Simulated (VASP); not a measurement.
# KH (F-43m) in VASP: single point with HSE06

Aim: the single point of KH with HSE06.

Everything below comes from runs of VASP 6.6.1. Logs are shortened: lines on timing, memory, paths and dates and some standing lists are left out, and cuts for length are marked.

### 1 Starting point

Symmetry: F-43m, No. 216, cubic system. The conventional cell has a = 6.208 Å, b = 6.208 Å, c = 6.208 Å, α = 90.00°, β = 90.00°, γ = 90.00°. K (site symmetry -43m) is surrounded by 4 H at 2.69 Å. H (site symmetry -43m) is surrounded by 4 K at 2.69 Å.

The cell was built by a generator and needn't be a form met in nature.

### 2 Single point, HSE06

POSCAR

```
KH
1.0
    0.0000000000      3.1042287862      3.1042287862
    3.1042287862      0.0000000000      3.1042287862
    3.1042287862      3.1042287862      0.0000000000
K H
1 1
Direct
    0.0000000000      0.0000000000      0.0000000000
    0.2500000000      0.2500000000      0.2500000000
```

INCAR.step1

```
PREC = Accurate ; ENCUT = 520
EDIFF = 1E-5 ; ISMEAR = 0
SIGMA = 0.01 ; LREAL = False
LASPH = True ; NELM = 100
ALGO = Normal ; ISIF = 2
LWAVE = True ; LCHARG = False
GGA = PE ; NBANDS = 12
```

INCAR.step2

```
PREC = Accurate ; ENCUT = 520
EDIFF = 1E-7 ; ISMEAR = 0
SIGMA = 0.01 ; LREAL = False
LASPH = True ; NELM = 100
ALGO = Normal ; ISIF = 2
LWAVE = False ; LCHARG = False
GGA = PE ; LHFCALC = True
HFSCREEN = 0.2079 ; PRECFOCK = Normal
ISTART = 1 ; NBANDS = 12
```

KPOINTS

```
Automatic mesh
0
Gamma
  4 4 4
```

Potentials or basis: VASP PAW PBE potentials, release 64 (K_sv, H).

Launch:

```sh
> cat potpaw_PBE.64/K_sv/POTCAR potpaw_PBE.64/H/POTCAR > POTCAR
> cp INCAR.step1 INCAR
> mpirun -np 1 vasp_std > vasp.out
> cp INCAR.step2 INCAR
> mpirun -np 1 vasp_std > vasp.out
```

OUTCAR:

```text
PREC = Accurate
   ENCUT = 520
   EDIFF = 1E-7
   ISMEAR = 0
   LREAL = False
   LASPH = True
   NELM = 100
   ISIF = 2
   GGA = PE
   LHFCALC = True
   HFSCREEN = 0.2079
   PRECFOCK = Normal
   ISTART = 1

 ion  position               nearest neighbor table
   1  0.000  0.000  0.000-
   2  0.250  0.250  0.250-

  LATTYP: Found a face centered cubic cell.
 ALAT       =     6.2084575724

  Lattice vectors:

 A1 = (   0.0000000000,   3.1042287862,   3.1042287862)
 A2 = (   3.1042287862,   0.0000000000,   3.1042287862)
 A3 = (   3.1042287862,   3.1042287862,   0.0000000000)

Analysis of symmetry for initial positions (statically):
=====================================================================
 Subroutine PRICEL returns:
 Original cell was already a primitive cell.

 Routine SETGRP: Setting up the symmetry group for a
 face centered cubic supercell.

 Subroutine GETGRP returns: Found 24 space group operations
 (whereof 24 operations were pure point group operations)
 out of a pool of 48 trial point group operations.

The static configuration has the point symmetry T_d .

Analysis of symmetry for dynamics (positions and initial velocities):
=====================================================================
 Subroutine PRICEL returns:
 Original cell was already a primitive cell.

 Routine SETGRP: Setting up the symmetry group for a
 face centered cubic supercell.

 Subroutine GETGRP returns: Found 24 space group operations
 (whereof 24 operations were pure point group operations)
 out of a pool of 48 trial point group operations.

The dynamic configuration has the point symmetry T_d .

 Subroutine INISYM returns: Found 24 space group operations
 (whereof 24 operations are pure point group operations),
 and found     1 'primitive' translations

----------------------------------------------------------------------------------------

                                     Primitive cell

  volume of cell :      59.8262

  direct lattice vectors                    reciprocal lattice vectors
     0.000000000  3.104228786  3.104228786    -0.161070602  0.161070602  0.161070602
     3.104228786  0.000000000  3.104228786     0.161070602 -0.161070602  0.161070602
     3.104228786  3.104228786  0.000000000     0.161070602  0.161070602 -0.161070602

  length of vectors
     4.390042450  4.390042450  4.390042450     0.278982467  0.278982467  0.278982467

  position of ions in fractional coordinates (direct lattice)
     0.000000000  0.000000000  0.000000000
     0.250000000  0.250000000  0.250000000

  ion indices of the primitive-cell ions
   primitive index   ion index
                 1           1
                 2           2

----------------------------------------------------------------------------------------

 KPOINTS: Automatic mesh

Automatic generation of k-mesh.
 Grid dimensions read from file:
 generate k-points for:    4    4    4

 Generating k-lattice:

  Cartesian coordinates                     Fractional coordinates (reciprocal lattice)
    -0.040267651  0.040267651  0.040267651     0.250000000  0.000000000  0.000000000
     0.040267651 -0.040267651  0.040267651     0.000000000  0.250000000  0.000000000
     0.040267651  0.040267651 -0.040267651     0.000000000  0.000000000  0.250000000

  Length of vectors
     0.069745617  0.069745617  0.069745617

  Shift w.r.t. Gamma in fractional coordinates (k-lattice)
     0.000000000  0.000000000  0.000000000

 Subroutine IBZKPT returns following result:
 ===========================================

 Found      8 irreducible k-points:

 Following reciprocal coordinates:
            Coordinates               Weight
  0.000000  0.000000  0.000000      1.000000
  0.250000  0.000000  0.000000      8.000000
  0.500000  0.000000  0.000000      4.000000
  0.250000  0.250000  0.000000      6.000000
  0.500000  0.250000  0.000000     24.000000
 -0.250000  0.250000  0.000000     12.000000
  0.500000  0.500000  0.000000      3.000000
 -0.250000  0.500000  0.250000      6.000000
   k-points           NKPTS =      8   k-points in BZ     NKDIM =     64   number of bands    NBANDS=     12
   number of dos      NEDOS =    301   number of ions     NIONS =      2
   total plane-waves  NPLWV =  46656
   dimension x,y,z NGX =    36 NGY =   36 NGZ =   36
   dimension x,y,z NGXF=    72 NGYF=   72 NGZF=   72
   ions per type =               1   1
   NGX,Y,Z   is equivalent  to a cutoff of  13.63, 13.63, 13.63 a.u.
   NGXF,Y,Z  is equivalent  to a cutoff of  27.27, 27.27, 27.27 a.u.
 SYSTEM =  unknown system
   PREC   = accura    normal or accurate (medium, high low for compatibility)
   ISTART =      1    job   : 0-new  1-cont  2-samecut
   ICHARG =      0    charge: 1-file 2-atom 10-const
   ISPIN  =      1    spin polarized calculation?
   LNONCOLLINEAR =      F non collinear calculations
   LSORBIT =      F    spin-orbit coupling
   LASPH  =      T    aspherical Exc in radial PAW
   ENCUT  =  520.0 eV  38.22 Ry    6.18 a.u.   8.16  8.16  8.16*2*pi/ulx,y,z
   NELM   =    100;   NELMIN=  2; NELMDL=  0     # of ELM steps
   EDIFF  = 0.1E-06   stopping-criterion for ELM
   LREAL  =      F    real-space projection
   EDIFFG = 0.1E-05   stopping-criterion for IOM
   NSW    =      0    number of steps for IOM
   IBRION =     -1    ionic relax: 0-MD 1-quasi-New 2-CG
   NFREE  =      0    steps in history (QN), initial steepest desc. (CG)
   ISIF   =      2    stress and relaxation
   ISYM   =      3    0-nonsym 1-usesym 2-fastsym
   POTIM  = 0.5000    time-step for ionic-motion
   TEBEG  =    0.0;   TEEND  =   0.0 temperature during run
   PSTRESS=    0.0 pullay stress
   NELECT =      10.0000    total number of electrons
   NUPDOWN=      -1.0000    fix difference up-down
   EMIN   =  10.00;   EMAX   =-10.00  energy-range for DOS
   EFERMI =   0.00;   METHOD = LEGACY
   ISMEAR =     0;   SIGMA  =   0.01  broadening in eV -4-tet -1-fermi 0-gaus
   EFERMI_NEDOS =   21; number of points for ismear=-14 and -15
   IALGO  =     38    algorithm
   IMIX   =      1    mixing-type and parameters
     AMIX     =   0.40;   BMIX     =  1.00
     AMIX_MAG =   1.60;   BMIX_MAG =  1.00
  volume/ion in A,a.u.               =      29.91       201.86
  Fermi-wavevector in a.u.,A,eV,Ry     =   0.901802  1.704158 11.064891  0.813247
  Thomas-Fermi vector in A             =   2.024927
   LORBIT       =      0    0 simple, 1 ext, 2 COOP (PROOUT), +10 PAW based schemes
   GGA     = PE    functional components
   LHFCALC =     T    Hartree Fock is set to
   PRECFOCK=normal    Normal, Fast or Accurate (Low or Medium for compatibility)
   ENCUT4O =  -1.0   cutoff for four orbital integrals eV
   NKREDX  =     1    reduce k-point grid by
   NKREDY  =     1    reduce k-point grid by
   NKREDZ  =     1    reduce k-point grid by
   AEXX    =    0.2500 exact exchange contribution
   HFSCREEN=    0.2079 screening length (either q_TF or 0.3 A-1)
   HFSCREENC=   0.2079 screening length for correlation (either q_TF or 0.3 A-1)
   ENCUTFOCK=  -1.0 apply spherical cutoff to Coloumb kernel
   IVDW    =     0    specifies the selected vdW correction
   LEPSILON=     F    determine dielectric tensor
   LRPA    =     F    only Hartree local field effects (RPA)
 non-spin polarized calculation
 Gauss-broadening in eV      SIGMA  =   0.01
  energy-cutoff  :      520.00
  volume of cell :       59.83
 maximum number of plane-waves:      1639
 NGX is ok and might be reduce to    36
  NGX = 28; NGY = 28; NGZ = 28

 number of electron      10.0000001 magnetization

 Free energy of the ion-electron system (eV)
  ---------------------------------------------------
  ext. energy  EPLUGINS =         0.00000000
  ---------------------------------------------------
  free energy    TOTEN  =        -5.32354165 eV

  energy without entropy =       -5.32354165  energy(sigma->0) =       -5.32354165

 E-fermi :  -2.6265     XC(G=0):  -5.1736

 val. band max:       -2.7930315128   @ k =   0.5000   0.5000   0.0000
 cond. band min:       1.8028694009   @ k =   0.5000   0.0000   0.0000
 fundamental gap:      4.5959009137
 Fermi energy:        -2.6265459533

 k-point     1 :       0.0000    0.0000    0.0000
  band No.  band energies     occupation
      1     -34.2824      2.00000
      2     -16.3617      2.00000
      3     -16.3617      2.00000
      4     -16.3617      2.00000
      5      -4.3741      2.00000
      6       3.9626      0.00000
      7       5.5563      0.00000
      8       5.5563      0.00000
      9       5.5563      0.00000
     10       7.4157      0.00000
     11       7.4157      0.00000
     12      11.0103      0.00000

 k-point     2 :       0.2500    0.0000    0.0000
  band No.  band energies     occupation
      1     -34.2769      2.00000
      2     -16.4405      2.00000
      3     -16.3711      2.00000
      4     -16.3711      2.00000
      5      -3.8071      2.00000
      6       2.5163      0.00000
      7       5.7008      0.00000
      8       5.7008      0.00000
      9       6.7694      0.00000
     10       7.1900      0.00000
     11       7.1900      0.00000
     12       9.5311      0.00000

 k-point     3 :       0.5000    0.0000    0.0000
  band No.  band energies     occupation
      1     -34.2715      2.00000
      2     -16.5164      2.00000
      3     -16.3806      2.00000
      4     -16.3806      2.00000
      5      -3.1606      2.00000
      6       1.8029      0.00000
      7       5.4428      0.00000
      8       5.4428      0.00000
      9       6.3632      0.00000
     10       8.3825      0.00000
     11       8.3825      0.00000
     12       8.4455      0.00000
[... 46 lines left out ...]
 k-point     7 :       0.5000    0.5000    0.0000
  band No.  band energies     occupation
      1     -34.2679      2.00000
      2     -16.5140      2.00000
      3     -16.4115      2.00000
      4     -16.4115      2.00000
      5      -2.7930      2.00000
      6       2.0266      0.00000
      7       3.5380      0.00000
      8       6.6978      0.00000
      9       6.6978      0.00000
     10       8.0491      0.00000
     11       8.4785      0.00000
     12       8.6556      0.00000

 k-point     8 :      -0.2500    0.5000    0.2500
  band No.  band energies     occupation
      1     -34.2679      2.00000
      2     -16.4766      2.00000
      3     -16.4492      2.00000
      4     -16.4127      2.00000
      5      -2.7976      2.00000
      6       2.6609      0.00000
      7       3.3772      0.00000
      8       4.5548      0.00000
      9       7.6775      0.00000
     10       8.2512      0.00000
     11       8.3826      0.00000
     12       8.6308      0.00000

------------------------ aborting loop because EDIFF is reached ----------------------------------------

  FORCE on cell =-STRESS in cart. coord.  units (eV):
  Direction    XX          YY          ZZ          XY          YZ          ZX
  --------------------------------------------------------------------------------------
  -------------------------------------------------------------------------------------
  Total       -0.0259045     -0.0259045     -0.0259045      0.0000000      0.0000000     -0.0000000
  in kB       -0.6937355     -0.6937355     -0.6937355      0.0000000      0.0000000     -0.0000000
  external PRESSURE =      -0.6937355 kB  Pullay stress =       0.0000000 kB

 VOLUME and BASIS-vectors are now :
 -----------------------------------------------------------------------------
  energy-cutoff  :      520.00
  volume of cell :       59.83
      direct lattice vectors                 reciprocal lattice vectors
     0.000000000  3.104228786  3.104228786    -0.161070602  0.161070602  0.161070602
     3.104228786  0.000000000  3.104228786     0.161070602 -0.161070602  0.161070602
     3.104228786  3.104228786  0.000000000     0.161070602  0.161070602 -0.161070602

 POSITION                                       TOTAL-FORCE (eV/Angst)
 -----------------------------------------------------------------------------------
      0.00000      0.00000      0.00000         0.000000      0.000000      0.000000
      1.55211      1.55211      1.55211        -0.000000     -0.000000     -0.000000
 -----------------------------------------------------------------------------------
    total drift:                               -0.000000      0.000000      0.000000

  FREE ENERGIE OF THE ION-ELECTRON SYSTEM (eV)
  ---------------------------------------------------
  free  energy   TOTEN  =        -5.3235416521 eV

  energy  without entropy=       -5.3235416521  energy(sigma->0) =       -5.32354165
```

It took 3.4 min on 1 thread of Intel Xeon 6975P-C (Granite Rapids), shared host; peak memory 0.3 GiB.

Results:

```yaml
Free_energy: -5.3235 eV
Pressure: -0.1 GPa
Band_gap_on_the_k_mesh: 4.60 eV, indirect (least direct gap 4.82 eV)
```

Levels at points of the mesh, in eV from the valence-band top:
```tsv
k point	band 3	band 4	band 5	band 6	band 7	band 8
(0.00, 0.00, 0.00)	-13.57	-13.57	-1.58	6.76	8.35	8.35
(0.50, 0.00, 0.00)	-13.59	-13.59	-0.37	4.60	8.24	8.24
(0.50, 0.50, 0.00)	-13.62	-13.62	0.00	4.82	6.33	9.49
```

Caveat: the k mesh is coarse (spacing up to 0.44 Å⁻¹), so the values aren't converged, least of all with exact exchange; the PAW data sets were made with another functional, which shifts forces and pressure a little. A k mesh can miss the band edges.
